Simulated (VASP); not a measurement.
All values below come from PBE GGA, VASP's PBE PAW potentials (set 64) (plane waves; VASP).

Input for VASP

KPOINTS:
```
Automatic mesh
0
Gamma
14 14 8
0 0 0
```

INCAR:
```
SYSTEM=Zr
PREC=Accurate; ENCUT=500; LREAL=.FALSE.
LASPH=.TRUE.
EDIFF=1E-6; NELM=100; ALGO=Normal
LMAXMIX=4
ISMEAR=1; SIGMA=0.1
GGA=PE
IBRION=2; NSW=40; ISIF=3
EDIFFG=-0.02; PSTRESS=450
LWAVE=.FALSE.; LCHARG=.FALSE.
```

POSCAR:
```
Zr
1
    1.4771057276    -2.5584218837     0.0000000000
    1.4771057276     2.5584218837    -0.0000000000
   -0.0000000000     0.0000000000     4.9258381230
Zr
2
Direct
  0.3333330000   0.6666670000   0.2500000000
  0.6666670000   0.3333330000   0.7500000000
```

POTCAR, in this order: Zr_sv (PBE.64 set). Program: vasp_std.

Output of the run:

OSZICAR:
```
...
DAV:   1    -0.213952814638E+02   -0.83085E+01   -0.22759E+02  4112   0.169E+02    0.295E+01
DAV:   2    -0.171794894671E+02    0.42158E+01   -0.26030E+01  5376   0.467E+01    0.135E+01
DAV:   3    -0.152940293944E+02    0.18855E+01   -0.11864E+01  5880   0.273E+01    0.621E+00
DAV:   4    -0.154868104183E+02   -0.19278E+00   -0.71354E-01  4544   0.629E+00    0.250E+00
DAV:   5    -0.156811764907E+02   -0.19437E+00   -0.30920E-01  6624   0.345E+00    0.148E+00
DAV:   6    -0.157007793992E+02   -0.19603E-01   -0.23561E-02  5008   0.135E+00    0.123E-01
DAV:   7    -0.157013830686E+02   -0.60367E-03   -0.10228E-03  5856   0.222E-01    0.128E-01
DAV:   8    -0.157017170859E+02   -0.33402E-03   -0.44619E-04  5088   0.170E-01    0.146E-02
DAV:   9    -0.157017190398E+02   -0.19539E-05   -0.17021E-05  5408   0.297E-02    0.103E-02
DAV:  10    -0.157017174289E+02    0.16109E-05   -0.19377E-06  3152   0.148E-02    0.169E-03
DAV:  11    -0.157017170684E+02    0.36053E-06   -0.23625E-07  2112   0.663E-03
   3 F= -.59461722E+01 E0= -.59463811E+01  d E =-.132336E+00
       N       E                     dE             d eps       ncg     rms          rms(c)
DAV:   1    -0.156553265996E+02    0.46391E-01   -0.18861E-01  4472   0.473E+00    0.987E-01
DAV:   2    -0.156507306148E+02    0.45960E-02   -0.16421E-02  4480   0.125E+00    0.281E-01
DAV:   3    -0.156495939889E+02    0.11366E-02   -0.60671E-03  5784   0.625E-01    0.169E-01
DAV:   4    -0.156497804027E+02   -0.18641E-03   -0.56806E-04  4672   0.112E-01    0.698E-02
DAV:   5    -0.156499304343E+02   -0.15003E-03   -0.46585E-04  5824   0.127E-01    0.289E-02
DAV:   6    -0.156499344416E+02   -0.40073E-05   -0.16956E-05  4360   0.351E-02    0.793E-03
DAV:   7    -0.156499357593E+02   -0.13177E-05   -0.52788E-07  2208   0.859E-03    0.287E-03
DAV:   8    -0.156499366648E+02   -0.90557E-06   -0.24993E-07  2056   0.642E-03
   4 F= -.59470064E+01 E0= -.59472304E+01  d E =-.133170E+00
       N       E                     dE             d eps       ncg     rms          rms(c)
DAV:   1    -0.156356419371E+02    0.14294E-01   -0.14843E-02  4488   0.133E+00    0.276E-01
DAV:   2    -0.156352768729E+02    0.36506E-03   -0.12936E-03  4512   0.353E-01    0.791E-02
DAV:   3    -0.156351852409E+02    0.91632E-04   -0.48122E-04  5800   0.176E-01    0.476E-02
DAV:   4    -0.156352025157E+02   -0.17275E-04   -0.44986E-05  4616   0.320E-02    0.196E-02
DAV:   5    -0.156352177599E+02   -0.15244E-04   -0.36695E-05  5840   0.358E-02    0.827E-03
DAV:   6    -0.156352187382E+02   -0.97826E-06   -0.12712E-06  2536   0.993E-03
   5 F= -.59469826E+01 E0= -.59472084E+01  d E =-.133146E+00
       N       E                     dE             d eps       ncg     rms          rms(c)
DAV:   1    -0.156432478322E+02   -0.80301E-02   -0.13299E+00  3880   0.110E+01    0.879E-01
DAV:   2    -0.156268332687E+02    0.16415E-01   -0.40594E-02  4320   0.166E+00    0.398E-01
DAV:   3    -0.156219570644E+02    0.48762E-02   -0.18450E-02  4936   0.104E+00    0.897E-02
DAV:   4    -0.156220196124E+02   -0.62548E-04   -0.33332E-04  4928   0.167E-01    0.426E-02
DAV:   5    -0.156220348008E+02   -0.15188E-04   -0.36126E-05  5096   0.501E-02    0.105E-02
DAV:   6    -0.156220351612E+02   -0.36046E-06   -0.55724E-07  2496   0.715E-03
   6 F= -.59508548E+01 E0= -.59509889E+01  d E =-.387214E-02
       N       E                     dE             d eps       ncg     rms          rms(c)
DAV:   1    -0.156273711718E+02   -0.53364E-02   -0.14178E+00  3848   0.114E+01    0.917E-01
DAV:   2    -0.156099313778E+02    0.17440E-01   -0.43646E-02  4280   0.171E+00    0.413E-01
DAV:   3    -0.156047676357E+02    0.51637E-02   -0.19620E-02  4872   0.107E+00    0.891E-02
DAV:   4    -0.156048337076E+02   -0.66072E-04   -0.37548E-04  4992   0.172E-01    0.434E-02
DAV:   5    -0.156048503640E+02   -0.16656E-04   -0.38667E-05  5104   0.496E-02    0.108E-02
DAV:   6    -0.156048509363E+02   -0.57233E-06   -0.57981E-07  2624   0.748E-03
   7 F= -.59524103E+01 E0= -.59525396E+01  d E =-.542771E-02
       N       E                     dE             d eps       ncg     rms          rms(c)
DAV:   1    -0.156556870969E+02   -0.50837E-01   -0.57195E+00  3880   0.228E+01    0.188E+00
DAV:   2    -0.155827814124E+02    0.72906E-01   -0.17838E-01  4336   0.338E+00    0.851E-01
DAV:   3    -0.155607323445E+02    0.22049E-01   -0.82764E-02  4856   0.218E+00    0.181E-01
DAV:   4    -0.155610037625E+02   -0.27142E-03   -0.17087E-03  5104   0.354E-01    0.928E-02
DAV:   5    -0.155610652508E+02   -0.61488E-04   -0.16215E-04  4992   0.101E-01    0.206E-02
DAV:   6    -0.155610667364E+02   -0.14856E-05   -0.25404E-06  3744   0.153E-02    0.114E-02
DAV:   7    -0.155610671936E+02   -0.45716E-06   -0.16626E-06  2320   0.149E-02
   8 F= -.59496200E+01 E0= -.59497154E+01  d E =-.263739E-02
       N       E                     dE             d eps       ncg     rms          rms(c)
DAV:   1    -0.156582830505E+02   -0.97216E-01   -0.37337E+00  3864   0.184E+01    0.155E+00
DAV:   2    -0.156114876845E+02    0.46795E-01   -0.11534E-01  4368   0.282E+00    0.689E-01
DAV:   3    -0.155973684811E+02    0.14119E-01   -0.52891E-02  4792   0.178E+00    0.163E-01
DAV:   4    -0.155975347059E+02   -0.16622E-03   -0.10341E-03  4848   0.286E-01    0.763E-02
DAV:   5    -0.155975665092E+02   -0.31803E-04   -0.13794E-04  5272   0.902E-02    0.186E-02
DAV:   6    -0.155975652533E+02    0.12559E-05   -0.21701E-06  3408   0.138E-02    0.999E-03
DAV:   7    -0.155975651132E+02    0.14011E-06   -0.12722E-06  2200   0.143E-02
   9 F= -.59526244E+01 E0= -.59529107E+01  d E =-.564179E-02
       N       E                     dE             d eps       ncg     rms          rms(c)
DAV:   1    -0.155956580855E+02    0.19072E-02   -0.17385E-02  3848   0.126E+00    0.103E-01
DAV:   2    -0.155954399963E+02    0.21809E-03   -0.53610E-04  4312   0.191E-01    0.465E-02
DAV:   3    -0.155953738417E+02    0.66155E-04   -0.24826E-04  4808   0.120E-01    0.105E-02
DAV:   4    -0.155953752198E+02   -0.13781E-05   -0.46725E-06  4104   0.195E-02    0.496E-03
DAV:   5    -0.155953757760E+02   -0.55617E-06   -0.56568E-07  2080   0.671E-03
  10 F= -.59526281E+01 E0= -.59529513E+01  d E =-.564550E-02
       N       E                     dE             d eps       ncg     rms          rms(c)
DAV:   1    -0.156672111789E+02   -0.71836E-01   -0.28565E-01  4456   0.582E+00    0.121E+00
DAV:   2    -0.156602658090E+02    0.69454E-02   -0.24803E-02  4576   0.155E+00    0.350E-01
DAV:   3    -0.156585633840E+02    0.17024E-02   -0.93882E-03  5784   0.775E-01    0.210E-01
DAV:   4    -0.156588145053E+02   -0.25112E-03   -0.81662E-04  4656   0.144E-01    0.865E-02
DAV:   5    -0.156589985837E+02   -0.18408E-03   -0.69488E-04  5912   0.155E-01    0.353E-02
DAV:   6    -0.156589970498E+02    0.15339E-05   -0.24759E-05  4360   0.419E-02    0.956E-03
DAV:   7    -0.156589967563E+02    0.29345E-06   -0.74456E-07  2336   0.975E-03
  11 F= -.59521082E+01 E0= -.59524042E+01  d E =0.519877E-03
       N       E                     dE             d eps       ncg     rms          rms(c)
DAV:   1    -0.156163170048E+02    0.42680E-01   -0.15920E-01  4472   0.434E+00    0.913E-01
DAV:   2    -0.156123757173E+02    0.39413E-02   -0.13583E-02  4576   0.115E+00    0.258E-01
DAV:   3    -0.156114309482E+02    0.94477E-03   -0.51553E-03  5784   0.573E-01    0.158E-01
DAV:   4    -0.156115905891E+02   -0.15964E-03   -0.45095E-04  4640   0.105E-01    0.653E-02
DAV:   5    -0.156117187274E+02   -0.12814E-03   -0.39388E-04  5904   0.117E-01    0.255E-02
DAV:   6    -0.156117223262E+02   -0.35988E-05   -0.13676E-05  4232   0.312E-02    0.734E-03
DAV:   7    -0.156117235278E+02   -0.12016E-05   -0.46152E-07  2056   0.805E-03    0.276E-03
DAV:   8    -0.156117243334E+02   -0.80563E-06   -0.21331E-07  1920   0.576E-03
  12 F= -.59526994E+01 E0= -.59530161E+01  d E =-.712297E-04
```

File OUTCAR:
```
------------------------ aborting loop because EDIFF is reached ----------------------------------------
  FORCE on cell =-STRESS in cart. coord.  units (eV):
  Direction    XX          YY          ZZ          XY          YZ          ZX
  --------------------------------------------------------------------------------------
  Total        9.6646384      9.6646329      9.6548000      0.0000000      0.0000000      0.0000000
  in kB      450.2615209    450.2612661    449.8031644      0.0000000      0.0000000      0.0000000
  external PRESSURE =       0.1086505 kB  Pullay stress =     450.0000000 kB
  volume of cell :       34.39
      direct lattice vectors                 reciprocal lattice vectors
     1.422404309 -2.463675835  0.000000000     0.351517495 -0.202948778  0.000000000
     1.422404309  2.463675835 -0.000000000     0.351517495  0.202948778  0.000000000
    -0.000000000 -0.000000000  4.906759127    -0.000000000  0.000000000  0.203800507
 POSITION                                       TOTAL-FORCE (eV/Angst)
 -----------------------------------------------------------------------------------
      1.42240      0.82123      1.22669         0.000000     -0.000000      0.000000
      1.42240     -0.82123      3.68007        -0.000000      0.000000     -0.000000
 -----------------------------------------------------------------------------------
    total drift:                                0.000000      0.001023     -0.000014
  FREE ENERGIE OF THE ION-ELECTRON SYSTEM (eV)
  ---------------------------------------------------
  free  energy   TOTEN  =       -15.6117243334 eV

  energy  without entropy=      -15.6126745800  energy(sigma->0) =      -15.61204108
  enthalpy is  TOTEN    =        -5.9526993558 eV   P V=        9.6590249776

 reached required accuracy - stopping structural energy minimisation
```
(Selected blocks of OUTCAR.)

### CONTCAR
```
Zr
   1.00000000000000
     1.4224043091400072   -2.4636758350905961    0.0000000000000000
     1.4224043091400072    2.4636758350905961   -0.0000000000000000
    -0.0000000000000000   -0.0000000000000000    4.9067591274196971
  Zr
     2
Direct
     0.3333330000000032    0.6666669999999968    0.2500000000000000
     0.6666669999999968    0.3333330000000032    0.7500000000000000
```

Energy and stress use the plane-wave basis of the starting cell.

The crystal is elemental Zr in the hcp structure. This run relaxes it under an external pressure of 45 GPa, where hcp isn't the stable phase: under compression Zr turns to the omega phase and then to bcc. Symmetry was kept, so distortions that lower it aren't found.
